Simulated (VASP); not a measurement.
Energy against volume of NiO (rock salt, AFM-II order). All values below come from revPBE GGA, VASP's PBE PAW potentials (set 64) (plane waves; VASP 6.6.1).

```tsv
V (Å³/atom)	E (eV/atom)
8.870	-5.48012
9.153	-5.49694
9.436	-5.50242
9.719	-5.49837
10.003	-5.48622
```

Fit a third-order Birch-Murnaghan equation of state.

- volume per atom: 9.45 Å³/atom
- bulk modulus: 179 GPa
- pressure derivative of the bulk modulus: 4.62
- lattice constants of the chemical cell in hexagonal axes (not the cubic rock salt constant; the AFM-II order doubles c): a = 2.991 Å, c = 7.317 Å

The compound is NiO in the rock salt, AFM-II order structure. It was relaxed first.
